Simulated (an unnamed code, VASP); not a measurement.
# Cross-check of C (graphene, 2 layers, AB stacking) between VASP and the unnamed code, part 2 of 2

Aim: how closely do two programs agree when they are given the same cell, functional and k mesh? Of the first pair: The structure shown is the start of the unnamed-code relaxation below; VASP solves that cell, so the two are compared at the walk's first step.

VASP 6.6.1 and the unnamed code.

So far: Starting point; the unnamed code: relaxation, PBE with D3(BJ); VASP: single point, PBE with D3(BJ), start cell, pair 1.

## 3. VASP: single point, PBE with D3(BJ), start cell, pair 1 (continued)

Level of this step: PBE with D3(BJ); plane waves and PAW (C) (VASP).

Numbers of over 12 decimals in the logs are rounded to 6 here.

OUTCAR, selected parts (step 3):

```text
ion  position               nearest neighbor table
   1  0.667  0.333  0.419-   2 1.42   2 1.42   2 1.42
   2  0.333  0.667  0.419-   1 1.42   1 1.42   1 1.42
   3  0.000  0.000  0.581-   4 1.42   4 1.42   4 1.42
   4  0.667  0.333  0.581-   3 1.42   3 1.42   3 1.42

  LATTYP: Found a hexagonal cell.
 ALAT       =     2.4670000000
 C/A-ratio  =     8.2286177544

 Subroutine GETGRP returns: Found 12 space group operations
 (whereof  6 operations were pure point group operations)

The static configuration has the point symmetry C_3v.
 The point group associated with its full space group is D_3d.

 Found     19 irreducible k-points:

   k-points           NKPTS =     19   k-points in BZ     NKDIM =     19   number of bands    NBANDS=     14

   dimension x,y,z NGX =    18 NGY =   18 NGZ =  160
   dimension x,y,z NGXF=    36 NGYF=   36 NGZF=  320

   ENCUT  =  520.0 eV  38.22 Ry    6.18 a.u.   4.59  4.59 37.74*2*pi/ulx,y,z

   NELECT =      16.0000    total number of electrons

 k-points in reciprocal lattice and weights: Automatic mesh
   0.00000000  0.00000000  0.00000000       0.007
   0.08333333  0.00000000  0.00000000       0.042
   0.16666667  0.00000000  0.00000000       0.042
   0.25000000  0.00000000  0.00000000       0.042
   0.33333333  0.00000000  0.00000000       0.042
   0.41666667  0.00000000  0.00000000       0.042
   0.50000000  0.00000000  0.00000000       0.021
   0.08333333  0.08333333  0.00000000       0.042
   0.16666667  0.08333333  0.00000000       0.083
[...]
0.33333333  0.25000000  0.00000000       0.083
   0.33333333  0.33333333  0.00000000       0.014

 dipolmoment           0.000000      0.000000      0.000000 electrons x Angstroem

 average (electrostatic) potential at core
       1 -56.7592       2 -56.7396       3 -56.7397       4 -56.7592

 E-fermi :  -1.3272

 k-point     1 :       0.0000    0.0000    0.0000
  band No.  band energies     occupation
    ...
      4      -8.3769      2.00000
      5      -4.3554      2.00000
      6      -4.3554      2.00000
      7      -4.3444      2.00000
      8      -4.3444      2.00000
      9       2.1281      0.00000
     10       2.5080      0.00000
     11       3.2193      0.00000
     12       4.3792      0.00000
     13       4.8236      0.00000
    ...

 k-point     2 :       0.0833    0.0000    0.0000
  band No.  band energies     occupation
    ...
      4      -8.1851      2.00000
      5      -5.0108      2.00000
      6      -4.9909      2.00000
      7      -4.6962      2.00000
      8      -4.6795      2.00000
      9       2.3490      0.00000
     10       2.7312      0.00000
     11       3.4457      0.00000
     12       4.6035      0.00000
     13       5.0363      0.00000
    ...

 k-point     3 :       0.1667    0.0000    0.0000
  band No.  band energies     occupation
    ...
      4      -7.6156      2.00000
      5      -6.6574      2.00000
      6      -6.6198      2.00000
      7      -5.4910      2.00000
      8      -5.4671      2.00000
      9       3.0115      0.00000
     10       3.3992      0.00000
     11       4.1248      0.00000
     12       5.2751      0.00000
     13       5.6701      0.00000
    ...

 Edisp (eV)   -0.48452

  Total      -0.03591    -0.03591     0.08170     0.00000     0.00000     0.00000
  in kB      -0.53766    -0.53766     1.22341     0.00000     0.00000     0.00000
  external pressure =        0.05 kB  Pullay stress =        0.00 kB

  energy-cutoff  :      520.00
  volume of cell :      107.00
      direct lattice vectors                 reciprocal lattice vectors
     2.467000000  0.000000000  0.000000000     0.405350628  0.234029258  0.000000000
    -1.233500000  2.136485000  0.000000000     0.000000000  0.468058517  0.000000000
     0.000000000  0.000000000 20.300000000     0.000000000  0.000000000  0.049261084

 POSITION                                       TOTAL-FORCE (eV/Angst)
 -----------------------------------------------------------------------------------
      1.23350      0.71216      8.50000         0.000000     -0.000000     -0.001066
     -0.00000      1.42432      8.50000        -0.000000     -0.000000     -0.030790
      0.00000      0.00000     11.80000         0.000000      0.000000      0.030790
      1.23350      0.71216     11.80000        -0.000000      0.000000      0.001066
 -----------------------------------------------------------------------------------
    total drift:                               -0.000000     -0.000063     -0.000015

  FREE ENERGIE OF THE ION-ELECTRON SYSTEM (eV)
  ---------------------------------------------------
  free  energy   TOTEN  =       -37.3473194757 eV

  energy  without entropy=      -37.3453798852  energy(sigma->0) =      -37.34634968

 vacuum level on the upper side and lower side of the slab         2.964         2.964

 total charge
# of ion       s       p       d       tot
------------------------------------------
    1        0.863   1.784   0.000   2.647
    2        0.862   1.787   0.000   2.649
    3        0.862   1.787   0.000   2.649
    4        0.863   1.784   0.000   2.647
--------------------------------------------------
tot          3.450   7.142   0.000  10.592

[... 3 further parts left out ...]
```

Dispersion corrections of this kind ignore metallic screening and tend to overbind metals.

## 4. Comparison

Known differences besides the potentials themselves: the cutoff is 420 eV in the unnamed code and 520 eV in VASP. Total energies have different zeros and are not compared.

Where the cell holds vacuum, a pressure given here is an average over it and none of the material.

## 5. The unnamed code: relaxation, PBE with D3(BJ)

This run makes the geometry at which the two programs are then compared.

The structure compared here is the end of the unnamed-code relaxation.

This is the run of step 2 again, met here at its other cell.

## 6. VASP: single point, PBE with D3(BJ), cell relaxed in part, pair 2

The same cell, functional, mesh and smearing now go to VASP, with its own data sets.

INCAR reads:

```
SYSTEM = C
PREC = Accurate
ENCUT = 600
EDIFF = 1E-06
NELM = 120
ISMEAR = -1
SIGMA = 0.05
LREAL = .FALSE.
ALGO = Normal
GGA = PE
IVDW = 12
NBANDS = 14
LORBIT = 11
LWAVE = .FALSE.
LCHARG = .FALSE.
ISIF = 2
LDIPOL = .TRUE.
IDIPOL = 3
DIPOL = 0.5 0.5 0.5
LVHAR = .TRUE.
LASPH = .TRUE.
GGA_COMPAT = .FALSE.
NELMDL = -8
```

POSCAR reads:

```
C
1.0
    2.4656038913      0.0000000000      0.0000000000
   -1.2328019456      2.1352756055      0.0000000000
    0.0000000000      0.0000000000     20.3000000000
C
4
Direct
    0.6666666667      0.3333333333      0.4165208180
    0.3333333333      0.6666666667      0.4164816227
    0.0000000000      0.0000000000      0.5835183777
    0.6666666667      0.3333333333      0.5834791815
```

KPOINTS reads:

```
Automatic mesh
0
Gamma
12 12 1
0 0 0
```

The projector-augmented-wave data sets are C (PBE family, release 64).

Started as:

```console
$ mpirun -np 1 vasp_std
```

What it wrote:

```text
[... set-up lines as in an earlier step ...]
 entering main loop
       N       E                     dE             d eps       ncg     rms          rms(c)
DAV:   1     0.113378302447E+03    0.11338E+03   -0.71095E+03   532   0.102E+03
DAV:   2    -0.275990964398E+02   -0.14098E+03   -0.12637E+03   834   0.210E+02
DAV:   3    -0.390869585316E+02   -0.11488E+02   -0.11374E+02   696   0.679E+01
DAV:   4    -0.393297821541E+02   -0.24282E+00   -0.24205E+00   698   0.119E+01
[...]
DAV:  21    -0.368822560958E+02   -0.88445E-05   -0.30815E-07   452   0.225E-03    0.167E-03
DAV:  22    -0.368822605985E+02   -0.45027E-05   -0.76762E-08   470   0.163E-03    0.247E-04
DAV:  23    -0.368822609243E+02   -0.32574E-06   -0.56441E-09   536   0.544E-04
   1 F= -.37358002E+02 E0= -.37357021E+02  d E =-.196127E-02
```

Hardware: 1 MPI rank of Intel Xeon 6975P-C (Granite Rapids), shared host.

Parts of OUTCAR (step 6):

```text
 Edisp (eV)   -0.47574

  Total       0.02027     0.02027    -0.08338     0.00000     0.00000    -0.00000
  in kB       0.30383     0.30383    -1.25000     0.00000     0.00000    -0.00000
  external pressure =       -0.21 kB  Pullay stress =        0.00 kB

 POSITION                                       TOTAL-FORCE (eV/Angst)
 -----------------------------------------------------------------------------------
      1.23280      0.71176      8.45537         0.000000     -0.000000     -0.000199
     -0.00000      1.42352      8.45458        -0.000000      0.000000      0.002043
      0.00000      0.00000     11.84542         0.000000     -0.000000     -0.002043
      1.23280      0.71176     11.84463        -0.000000      0.000000      0.000199
 -----------------------------------------------------------------------------------
    total drift:                               -0.000001      0.000001      0.000032

  FREE ENERGIE OF THE ION-ELECTRON SYSTEM (eV)
  ---------------------------------------------------
  free  energy   TOTEN  =       -37.3580021032 eV

  energy  without entropy=      -37.3560408304  energy(sigma->0) =      -37.35702147

[... 1 part as in an earlier step ...]

[... 2 further parts left out ...]
[key lines of the parts left out:]
E-fermi :  -1.3128
```

## 7. Comparison

What differs besides the data sets and the points named for the pairs above, as far as they apply: the cutoff is 420 eV in the unnamed code and 600 eV in VASP; the unnamed code's pressure holds a Pulay correction, VASP's none. Total energies have different zeros and are not compared.

The two programs side by side:

| quantity | unnamed code | VASP | difference |
| --- | --- | --- | --- |
| pressure (GPa) | -0.03 | -0.02 | 0.00 |
| work function, lower of the two faces (eV) | 4.28 | 4.28 | 0.00 |
| work function, higher of the two faces (eV) | 4.28 | 4.28 | 0.00 |

Where the cell holds vacuum, a pressure given here is an average over it and none of the material.

## 8. What came out

```yaml
r_m_s_force_difference_single_point_pbe_with_d3_bj_start_cell_pair_1: 0.33 meV/Å
difference_in_work_function_lower_of_the_two_faces_single_point_pbe_with_d3_bj_cell_relaxed_in_part_pair_2: -9.8e-4 eV
```

What this shows: The r.m.s. force difference is 0.33 meV/Å (single point, PBE with D3(BJ), start cell, pair 1), within the 12 meV/Å picked in this series as the mark of a large difference. Such differences can come from data sets, numerical settings and the points named under the comparisons, not from the functional's error against experiment.

[Lines on the potential files, build, host, timing and source positions are cut from VASP's logs without a mark.]

[Logs are printed without paths, hosts, clocks, repeated set-up lines and the standing remarks that a program may print on its own settings, such as how far it seeks lower states.]

[Hosts, paths, dates, database ids (printed as entryN), source tags and the programs' standing remarks are cut or masked in the printed files.]

[VASP runs that did not converge can be left out without a line of their own.]
